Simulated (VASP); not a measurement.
Set up this calculation in VASP 6.6.1, as the native input.

| Property | Result |
| --- | --- |
| Task | single point |
| Functional | PBE |
| Potentials or basis | VASP PAW PBE potentials, release 64 (Ta_pv, Al, O) |
| Cutoff | 520 eV |
| k mesh | 6 × 6 × 6 |
| Occupations | gaussian, width 0.15 eV |
| Spin | no spin polarisation |
| Further INCAR settings | PREC = Normal; LREAL = Auto; ALGO = Fast; EDIFF = 1e-05 |

The structure of TaAlO3 lies in POSCAR:

```
TaAlO3
1.0
    2.4399670000      1.4087160000      5.0076100000
   -2.4399670000      1.4087160000      5.0076100000
    0.0000000000     -2.8174320000      5.0076100000
Ta Al O
2 2 6
Direct
    0.6572300000      0.6572300000      0.6572300000
    0.3427700000      0.3427700000      0.3427700000
    0.8463930000      0.8463930000      0.8463930000
    0.1536070000      0.1536070000      0.1536070000
    0.9362760000      0.2233330000      0.5593570000
    0.5593570000      0.9362760000      0.2233330000
    0.2233330000      0.5593570000      0.9362760000
    0.0637240000      0.7766670000      0.4406430000
    0.4406430000      0.0637240000      0.7766670000
    0.7766670000      0.4406430000      0.0637240000
```

The cell was built by a generator and needn't be a form met in nature.

These files were run (other wordings do the same):

INCAR

```
SYSTEM = TaAlO3
ALGO     = Fast           ! electronic algorithm
EDIFF    = 1E-5           ! SCF threshold, eV
ENCUT    = 520            ! plane-wave cutoff, eV
GGA      = PE             ! functional
ISIF     = 2              ! what is computed and relaxed
ISMEAR   = 0              ! smearing method
LASPH    = .TRUE.         ! aspherical terms in the spheres
LCHARG   = .FALSE.        ! write CHGCAR
LREAL    = Auto         
LWAVE    = .FALSE.        ! write WAVECAR
NELM     = 80             ! most SCF steps
PREC     = Normal         ! precision mode
SIGMA    = 0.15           ! smearing width, eV
```

KPOINTS

```
k-points
0
G
  6 6 6
  0 0 0
```

Potentials or basis: VASP PAW PBE potentials, release 64 (Ta_pv, Al, O).

The run is started by

```sh
$ cat potpaw_PBE.64/Ta_pv/POTCAR potpaw_PBE.64/Al/POTCAR potpaw_PBE.64/O/POTCAR > POTCAR
$ mpirun -np 1 vasp_std > vasp.out
```

It gave:

The pressure is 0.0 GPa and the largest force is 0.005 eV/Å. The band gap on the k mesh is none (metal or under the smearing width).

Run time: 2.6 min on 1 thread of AMD EPYC 7R13 Processor (Zen 3), on a shared host, peak memory 0.21 GiB.
